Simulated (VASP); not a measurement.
# RuF2 (Fm-3m) in VASP: further runs

Runs on RuF2. Level: LDA+U. Tasks: single point.

Everything below comes from runs of VASP 6.6.1. Logs are shortened: lines on timing, memory, paths and dates and some standing lists are left out, and cuts for length are marked.

### Step 1. Starting point

The structure is cubic, space group Fm-3m (No. 225). The conventional cell has a = 4.817 Å, b = 4.817 Å, c = 4.817 Å, α = 90.00°, β = 90.00°, γ = 90.00°. Ru (site symmetry m-3m) has 8 F at 2.09 Å as nearest neighbours. F (site symmetry -43m) has 4 Ru at 2.09 Å as nearest neighbours.

The cell comes from a database or a generator and needn't be the stable form of this composition.

### Step 2. Single point, LDA+U, collinear spin, ferromagnetic start

The input, INCAR:

```
  ALGO = Normal
  EDIFF = 1E-7
  ENCUT = 520
  ISIF = 2
  ISMEAR = 0
  ISPIN = 2
  LASPH = True
  LCHARG = True
  LDAU = True
  LDAUJ = 0 0
  LDAUL = 2 -1
  LDAUPRINT = 1
  LDAUTYPE = 2
  LDAUU = 3 0
  LELF = True
  LMAXMIX = 4
  LORBIT = 11
  LREAL = False
  LVHAR = True
  LWAVE = False
  MAGMOM = 1 0 0
  NELM = 80
  PREC = Accurate
  SIGMA = 0.05
```

The input, KPOINTS:

```
k-points
0
Gamma
  7 7 7
```

The input, POSCAR:

```
RuF2
1.0
    0.0000000000      2.4087449400      2.4087449400
    2.4087449400      0.0000000000      2.4087449400
    2.4087449400      2.4087449400      0.0000000000
Ru F
1 2
Direct
    0.0000000000      0.0000000000      0.0000000000
    0.2500000000      0.2500000000      0.2500000000
    0.7500000000      0.7500000000      0.7500000000
```

Potentials or basis: VASP PAW LDA potentials, release 64 (Ru_pv, F).

Run with:

```sh
> cat potpaw_LDA.64/Ru_pv/POTCAR potpaw_LDA.64/F/POTCAR > POTCAR
> mpirun -np 1 vasp_std > vasp.out
```

OUTCAR:

```text
EDIFF = 1E-7
   ENCUT = 520
   ISIF = 2
   ISMEAR = 0
   ISPIN = 2
   LASPH = True
   LORBIT = 11
   LREAL = False
   NELM = 80
   PREC = Accurate

 ion  position               nearest neighbor table
   1  0.000  0.000  0.000-   3 2.09   3 2.09   3 2.09   2 2.09   3 2.09   2 2.09   2 2.09   2 2.09

   2  0.250  0.250  0.250-   1 2.09   1 2.09   1 2.09   1 2.09
   3  0.750  0.750  0.750-   1 2.09   1 2.09   1 2.09   1 2.09

  LATTYP: Found a face centered cubic cell.
 ALAT       =     4.8174898800

  Lattice vectors:

 A1 = (   0.0000000000,   2.4087449400,   2.4087449400)
 A2 = (   2.4087449400,   0.0000000000,   2.4087449400)
 A3 = (   2.4087449400,   2.4087449400,   0.0000000000)

Analysis of symmetry for initial positions (statically):
=====================================================================
 Subroutine PRICEL returns:
 Original cell was already a primitive cell.

 Routine SETGRP: Setting up the symmetry group for a
 face centered cubic supercell.

 Subroutine GETGRP returns: Found 48 space group operations
 (whereof 48 operations were pure point group operations)
 out of a pool of 48 trial point group operations.

The static configuration has the point symmetry O_h .

Analysis of symmetry for dynamics (positions and initial velocities):
=====================================================================
 Subroutine PRICEL returns:
 Original cell was already a primitive cell.

 Routine SETGRP: Setting up the symmetry group for a
 face centered cubic supercell.

 Subroutine GETGRP returns: Found 48 space group operations
 (whereof 48 operations were pure point group operations)
 out of a pool of 48 trial point group operations.

The dynamic configuration has the point symmetry O_h .

Analysis of structural, dynamic, and magnetic symmetry:
=====================================================================
 Subroutine PRICEL returns:
 Original cell was already a primitive cell.

 Routine SETGRP: Setting up the symmetry group for a
 face centered cubic supercell.

 Subroutine GETGRP returns: Found 48 space group operations
 (whereof 48 operations were pure point group operations)
 out of a pool of 48 trial point group operations.

The overall configuration has the point symmetry O_h .

 Subroutine INISYM returns: Found 48 space group operations
 (whereof 48 operations are pure point group operations),
 and found     1 'primitive' translations

----------------------------------------------------------------------------------------

                                     Primitive cell

  volume of cell :      27.9513

  direct lattice vectors                    reciprocal lattice vectors
     0.000000000  2.408744940  2.408744940    -0.207576980  0.207576980  0.207576980
     2.408744940  0.000000000  2.408744940     0.207576980 -0.207576980  0.207576980
     2.408744940  2.408744940  0.000000000     0.207576980  0.207576980 -0.207576980

  length of vectors
     3.406479762  3.406479762  3.406479762     0.359533876  0.359533876  0.359533876

  position of ions in fractional coordinates (direct lattice)
     0.000000000  0.000000000  0.000000000
     0.250000000  0.250000000  0.250000000
     0.750000000  0.750000000  0.750000000

  ion indices of the primitive-cell ions
   primitive index   ion index
                 1           1
                 2           2
                 3           3

----------------------------------------------------------------------------------------

 KPOINTS: k-points

Automatic generation of k-mesh.
 Grid dimensions read from file:
 generate k-points for:    7    7    7

 Generating k-lattice:

[... 72 lines left out ...]
   EFERMI_NEDOS =   21; number of points for ismear=-14 and -15
   IALGO  =     38    algorithm
   IMIX   =      4    mixing-type and parameters
     AMIX     =   0.40;   BMIX     =  1.00
     AMIX_MAG =   1.60;   BMIX_MAG =  1.00
  volume/ion in A,a.u.               =       9.32        62.87
  Fermi-wavevector in a.u.,A,eV,Ry     =   1.638048  3.095462 36.507181  2.683202
  Thomas-Fermi vector in A             =   2.729086
   LORBIT       =     11    0 simple, 1 ext, 2 COOP (PROOUT), +10 PAW based schemes
 LDA+U is selected, type is set to LDAUTYPE =  2
   angular momentum for each species LDAUL =     2   -1
   U (eV)           for each species LDAUU =   3.0  0.0
   J (eV)           for each species LDAUJ =   0.0  0.0
   GGA     = CA    functional components
   LHFCALC =     F    Hartree Fock is set to
   AEXX    =    0.0000 exact exchange contribution
   IVDW    =     0    specifies the selected vdW correction
   LEPSILON=     F    determine dielectric tensor
   LRPA    =     F    only Hartree local field effects (RPA)
 spin polarized calculation
 Gauss-broadening in eV      SIGMA  =   0.05
  energy-cutoff  :      520.00
  volume of cell :       27.95
 maximum number of plane-waves:       769
 NGX is ok and might be reduce to    28

atom =   1  type =  1  l = 2

 onsite density matrix

spin component  1

  0.7366 -0.0000 -0.0000  0.0000 -0.0000
 -0.0000  0.7366  0.0000  0.0000 -0.0000
 -0.0000  0.0000  0.8863  0.0000  0.0000
  0.0000  0.0000  0.0000  0.7366 -0.0000
 -0.0000 -0.0000  0.0000 -0.0000  0.8863

spin component  2

  0.1419  0.0000 -0.0000 -0.0000  0.0000
  0.0000  0.1419 -0.0000 -0.0000 -0.0000
 -0.0000 -0.0000  0.8825  0.0000  0.0000
 -0.0000 -0.0000  0.0000  0.1419 -0.0000
  0.0000 -0.0000  0.0000 -0.0000  0.8825

 occupancies and eigenvectors

  o =  0.1419  v =  0.0000  0.0000  0.0000  0.0000  0.0000  1.0000  0.0000  0.0000  0.0000  0.0000      0.0000  0.0000  0.0000  0.0000  0.0000  0.0000  0.0000  0.0000  0.0000  0.0000
  o =  0.1419  v =  0.0000  0.0000  0.0000  0.0000  0.0000  0.0000  0.7671 -0.0000 -0.6416  0.0000      0.0000  0.0000  0.0000  0.0000  0.0000  0.0000  0.0000  0.0000  0.0000  0.0000
  o =  0.1419  v =  0.0000  0.0000  0.0000  0.0000  0.0000  0.0000 -0.6416  0.0000 -0.7671  0.0000      0.0000  0.0000  0.0000  0.0000  0.0000  0.0000  0.0000  0.0000  0.0000  0.0000
  o =  0.7366  v =  0.0000 -0.0302  0.0000  0.9995 -0.0000  0.0000  0.0000  0.0000  0.0000  0.0000      0.0000  0.0000  0.0000  0.0000  0.0000  0.0000  0.0000  0.0000  0.0000  0.0000
  o =  0.7366  v =  1.0000  0.0000  0.0000  0.0000  0.0000  0.0000  0.0000  0.0000  0.0000  0.0000      0.0000  0.0000  0.0000  0.0000  0.0000  0.0000  0.0000  0.0000  0.0000  0.0000
  o =  0.7366  v =  0.0000  0.9995 -0.0000  0.0302 -0.0000  0.0000  0.0000  0.0000  0.0000  0.0000      0.0000  0.0000  0.0000  0.0000  0.0000  0.0000  0.0000  0.0000  0.0000  0.0000
  o =  0.8825  v =  0.0000  0.0000  0.0000  0.0000  0.0000  0.0000  0.0000  0.9594 -0.0000 -0.2821      0.0000  0.0000  0.0000  0.0000  0.0000  0.0000  0.0000  0.0000  0.0000  0.0000
  o =  0.8825  v =  0.0000  0.0000  0.0000  0.0000  0.0000  0.0000 -0.0000  0.2821  0.0000  0.9594      0.0000  0.0000  0.0000  0.0000  0.0000  0.0000  0.0000  0.0000  0.0000  0.0000
  o =  0.8863  v =  0.0000 -0.0000  0.1927 -0.0000 -0.9813  0.0000  0.0000  0.0000  0.0000  0.0000      0.0000  0.0000  0.0000  0.0000  0.0000  0.0000  0.0000  0.0000  0.0000  0.0000
  o =  0.8863  v =  0.0000 -0.0000 -0.9813  0.0000 -0.1927  0.0000  0.0000  0.0000  0.0000  0.0000      0.0000  0.0000  0.0000  0.0000  0.0000  0.0000  0.0000  0.0000  0.0000  0.0000

 number of electron      28.0000002 magnetization       2.0000186

 Free energy of the ion-electron system (eV)
  ---------------------------------------------------
  ext. energy  EPLUGINS =         0.00000000
  ---------------------------------------------------
  free energy    TOTEN  =       -14.19519603 eV

  energy without entropy =      -14.19135298  energy(sigma->0) =      -14.19327450

 E-fermi :   9.4818     XC(G=0): -13.2645

 val. band max:        9.4782717017   @ k =  -0.4286   0.2857   0.1429
 cond. band min:       9.5110937189   @ k =  -0.4286   0.1429   0.0000
 fundamental gap:      0.0328220171
 Fermi energy:         9.4818301405

 spin component 1

 k-point     1 :       0.0000    0.0000    0.0000
  band No.  band energies     occupation
      1     -33.8088      1.00000
      2     -33.8088      1.00000
      3     -33.8088      1.00000
      4     -18.1813      1.00000
      5     -15.9626      1.00000
      6      -1.6960      1.00000
[... 416 lines left out ...]
      5     -16.8850      1.00000
      6      -1.4977      1.00000
[... 11 lines left out ...]
     18      19.5975      0.00000
     19      19.7432      0.00000
 Fermi energy:         9.4818301405

 spin component 2

 k-point     1 :       0.0000    0.0000    0.0000
  band No.  band energies     occupation
      1     -32.5310      1.00000
      2     -32.5310      1.00000
      3     -32.5310      1.00000
      4     -18.0167      1.00000
      5     -15.8122      1.00000
      6      -0.8710      1.00000
[... 417 lines left out ...]
      6      -1.2529      1.00000
[... 11 lines left out ...]
     18      20.0804      0.00000
     19      21.0739      0.00000

------------------------ aborting loop because EDIFF is reached ----------------------------------------

  FORCE on cell =-STRESS in cart. coord.  units (eV):
  Direction    XX          YY          ZZ          XY          YZ          ZX
  --------------------------------------------------------------------------------------
  -------------------------------------------------------------------------------------
  Total        8.7808850      8.7808850      8.7808850     -0.0000000      0.0000000     -0.0000000
  in kB      503.3226003    503.3226003    503.3226003     -0.0000000      0.0000000     -0.0000000
  external PRESSURE =     503.3226003 kB  Pullay stress =       0.0000000 kB

 VOLUME and BASIS-vectors are now :
 -----------------------------------------------------------------------------
  energy-cutoff  :      520.00
  volume of cell :       27.95
      direct lattice vectors                 reciprocal lattice vectors
     0.000000000  2.408744940  2.408744940    -0.207576980  0.207576980  0.207576980
     2.408744940  0.000000000  2.408744940     0.207576980 -0.207576980  0.207576980
     2.408744940  2.408744940  0.000000000     0.207576980  0.207576980 -0.207576980

 POSITION                                       TOTAL-FORCE (eV/Angst)
 -----------------------------------------------------------------------------------
      0.00000      0.00000      0.00000        -0.000000     -0.000000     -0.000000
      1.20437      1.20437      1.20437         0.000000      0.000000     -0.000000
      3.61312      3.61312      3.61312        -0.000000     -0.000000      0.000000
 -----------------------------------------------------------------------------------
    total drift:                                0.000000      0.000000      0.000000

  FREE ENERGIE OF THE ION-ELECTRON SYSTEM (eV)
  ---------------------------------------------------
  free  energy   TOTEN  =       -14.1951960256 eV

  energy  without entropy=      -14.1913529760  energy(sigma->0) =      -14.19327450

 total charge

# of ion       s       p       d       tot
------------------------------------------
    1        0.218   6.197   6.123  12.538
    2        1.743   4.372   0.000   6.115
    3        1.743   4.372   0.000   6.115
--------------------------------------------------
tot          3.704  14.941   6.123  24.767

 magnetization (x)

# of ion       s       p       d       tot
------------------------------------------
    1        0.004   0.013   1.787   1.804
    2        0.021   0.037   0.000   0.058
    3        0.021   0.037   0.000   0.058
--------------------------------------------------
tot          0.047   0.088   1.787   1.921
```

Run time: 31 s. Hardware: 1 thread of Intel Xeon Platinum 8259CL at 2.50GHz (Skylake/Cascade Lake), shared host; peak memory 0.16 GiB.

What came out:

| Quantity | Value |
| --- | --- |
| Free energy | -14.1952 eV |
| Pressure | 50.3 GPa |
| Band gap on the k mesh | none (metal or under the smearing width) |
| Net moment | 2.00 μB per cell |
| Site moments | Ru +1.80; F +0.06 μB |
| Valence electrons inside the program's atomic spheres | Ru 12.54; F 6.12 |

Levels at points of the mesh, in eV from the Fermi level:
Spin up:
```
           k point  band 13  band 14  band 15  band 16  band 17  band 18
(0.00, 0.00, 0.00)    -3.17     1.04     1.04     1.04     1.64    10.25
```
Spin down:
```tsv
k point	band 11	band 12	band 13	band 14	band 15	band 16
(0.00, 0.00, 0.00)	-6.78	-2.38	-2.38	1.89	3.55	3.55
```

Eigenvalues of the final occupation matrices:
| site | spin | trace | eigenvalues |
| --- | --- | --- | --- |
| site 1 d | 1 | 3.98 | 0.74 0.74 0.74 0.89 0.89 |
| site 1 d | 2 | 2.19 | 0.14 0.14 0.14 0.88 0.88 |

Caveat: the pressure on the cell as given is tens of GPa. The state reached can hang on the start; a lower one may exist.

### Step 3. Single point, LDA+U, collinear spin, antiferromagnetic start

This run uses another cell than the first one: it holds 6 atoms, not 3.

The input, INCAR:

```
SYSTEM = RuF2
PREC     = Accurate       ! precision mode
ENCUT    = 520            ! plane-wave cutoff, eV
EDIFF    = 1E-6           ! SCF threshold, eV
ISMEAR   = 0              ! smearing method
SIGMA    = 0.05           ! smearing width, eV
LREAL    = .FALSE.        ! projectors in reciprocal space
LASPH    = .TRUE.         ! aspherical terms in the spheres
NELM     = 100            ! most SCF steps
ALGO     = Normal         ! electronic algorithm
ISIF     = 2              ! what is computed and relaxed
LWAVE    = .FALSE.        ! write WAVECAR
LCHARG   = .TRUE.         ! write CHGCAR
ISPIN    = 2              ! spin polarisation
MAGMOM   = 1 -1 0 0 0 0   ! initial moments
LORBIT   = 11             ! projections on sites
LMAXMIX  = 4              ! l up to which the mixer works
LDAU     = .TRUE.         ! DFT+U
LDAUTYPE = 2            
LDAUL    = 2 -1           ! shell
LDAUU    = 3 0            ! U, eV
LDAUJ    = 0 0          
LDAUPRINT= 1            
LELF     = .TRUE.         ! ELF
LVHAR    = .TRUE.       
NBANDS   = 41             ! bands
```

The input, KPOINTS:

```
Automatic mesh
0
G
  7 7 7
  0 0 0
```

The input, POSCAR:

```
RuF2
1.0
    0.0000000000      2.4087449400      2.4087449400
    2.4087449400      0.0000000000      2.4087449400
    4.8174898800      4.8174898800      0.0000000000
Ru F
2 4
Direct
    0.0000000000      0.0000000000      0.0000000000
    0.0000000000      0.0000000000      0.5000000000
    0.2500000000      0.2500000000      0.1250000000
    0.2500000000      0.2500000000      0.6250000000
    0.7500000000      0.7500000000      0.3750000000
    0.7500000000      0.7500000000      0.8750000000
```

Potentials or basis: VASP PAW LDA potentials, release 64 (Ru_pv, F).

Run with:

```sh
> cat potpaw_LDA.64/Ru_pv/POTCAR potpaw_LDA.64/F/POTCAR > POTCAR
> mpirun -np 1 vasp_std > vasp.out
```

OUTCAR:

```text
SYSTEM = RuF2
   PREC = Accurate
   ENCUT = 520
   EDIFF = 1E-6
   ISMEAR = 0
   LREAL = .FALSE.
   LASPH = .TRUE.
   NELM = 100
   ISIF = 2
   ISPIN = 2
   LORBIT = 11

 ion  position               nearest neighbor table
   1  0.000  0.000  0.000-   6 2.09   6 2.09   3 2.09   4 2.09   5 2.09   6 2.09   3 2.09   3 2.09

   2  0.000  0.000  0.500-   5 2.09   5 2.09   3 2.09   4 2.09   5 2.09   6 2.09   4 2.09   4 2.09

   3  0.250  0.250  0.125-   1 2.09   1 2.09   1 2.09   2 2.09
   4  0.250  0.250  0.625-   2 2.09   2 2.09   1 2.09   2 2.09
   5  0.750  0.750  0.375-   1 2.09   2 2.09   2 2.09   2 2.09
   6  0.750  0.750  0.875-   1 2.09   2 2.09   1 2.09   1 2.09

  LATTYP: Found a trigonal (rhomboedric) cell.
 ALAT       =     5.9001960235
 COS(alpha) =     0.8333333333

  Lattice vectors:

 A1 = (   4.8174898800,   2.4087449400,  -2.4087449400)
 A2 = (   2.4087449400,   2.4087449400,  -4.8174898800)
 A3 = (   2.4087449400,   4.8174898800,  -2.4087449400)

Analysis of symmetry for initial positions (statically):
=====================================================================
[... 2379 lines left out ...]
  Total       17.6710367     17.6710367     17.6710367      3.4772347     -3.4772347     -3.4772347
  in kB      506.4541949    506.4541949    506.4541949     99.6579952    -99.6579952    -99.6579952
  external PRESSURE =     506.4541949 kB  Pullay stress =       0.0000000 kB

 VOLUME and BASIS-vectors are now :
 -----------------------------------------------------------------------------
  energy-cutoff  :      520.00
  volume of cell :       55.90
      direct lattice vectors                 reciprocal lattice vectors
     0.000000000  2.408744940  2.408744940    -0.207576980  0.207576980  0.207576980
     2.408744940  0.000000000  2.408744940     0.207576980 -0.207576980  0.207576980
     4.817489880  4.817489880  0.000000000     0.103788490  0.103788490 -0.103788490

 POSITION                                       TOTAL-FORCE (eV/Angst)
 -----------------------------------------------------------------------------------
      0.00000      0.00000      0.00000        -0.000000      0.000000      0.000000
      2.40874      2.40874      0.00000        -0.000000     -0.000000      0.000000
      1.20437      1.20437      1.20437        -0.510209     -0.510209      0.510209
      3.61312      3.61312      1.20437        -0.510209     -0.510209      0.510209
      3.61312      3.61312      3.61312         0.510209      0.510209     -0.510209
      6.02186      6.02186      3.61312         0.510209      0.510209     -0.510209
 -----------------------------------------------------------------------------------
    total drift:                                0.000000      0.000000      0.000000

  FREE ENERGIE OF THE ION-ELECTRON SYSTEM (eV)
  ---------------------------------------------------
  free  energy   TOTEN  =       -28.4651485692 eV

  energy  without entropy=      -28.4596010048  energy(sigma->0) =      -28.46237479

 total charge

# of ion       s       p       d       tot
------------------------------------------
    1        0.218   6.196   6.127  12.541
    2        0.218   6.196   6.127  12.541
    3        1.747   4.366   0.000   6.113
    4        1.747   4.366   0.000   6.113
    5        1.747   4.366   0.000   6.113
    6        1.747   4.366   0.000   6.113
--------------------------------------------------
tot          7.425  29.858  12.254  49.536

 magnetization (x)

# of ion       s       p       d       tot
------------------------------------------
    1        0.005   0.007   1.683   1.695
    2       -0.005  -0.007  -1.683  -1.695
    3        0.008  -0.028   0.000  -0.020
    4       -0.008   0.028   0.000   0.020
    5       -0.008   0.028   0.000   0.020
    6        0.008  -0.028   0.000  -0.020
--------------------------------------------------
tot          0.000   0.000   0.000   0.000
```

It took 4.6 min on 1 thread of Intel Xeon Platinum 8259CL at 2.50GHz (Skylake/Cascade Lake), shared host; peak memory 0.26 GiB.

The run converged, but a check on its numbers failed (symmetry, net force, bounds or a known fault of this set-up), so they aren't taken as properties of the crystal.

Caveat: the pressure on the cell as given is tens of GPa; the result breaks the symmetry of the cell.

[end of part 1 of 2]
